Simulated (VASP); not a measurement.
A 63-atom supercell of C (diamond) holds Mg on the C site with a neighbouring C vacancy in charge state -1. It is relaxed twice, with the total moment held at 1 and at 3 μB. The numbers are results of PBE GGA, VASP's PBE PAW potentials (set 64) (plane waves; VASP), not measurements. Run with PREC = Normal, LREAL = Auto, ISYM = 0, NELECT = 251.0, EDIFF = 1E-5, 400 eV cut-off, 1×1×1 Γ-centred mesh, Gaussian smearing of 0.050 eV, potentials C Mg.

The cell is charged, with a uniform compensating background. The supercell is sampled at Γ alone, which is coarse: total energies, pressure and levels can be off, energies of defects by several tenths of an eV.

### Question
Which spin state lies lower, and by how much?

### Answer
The state with 1 μB lies lower, by 0.76 eV.

The cell is a supercell with a defect, built from C (diamond).
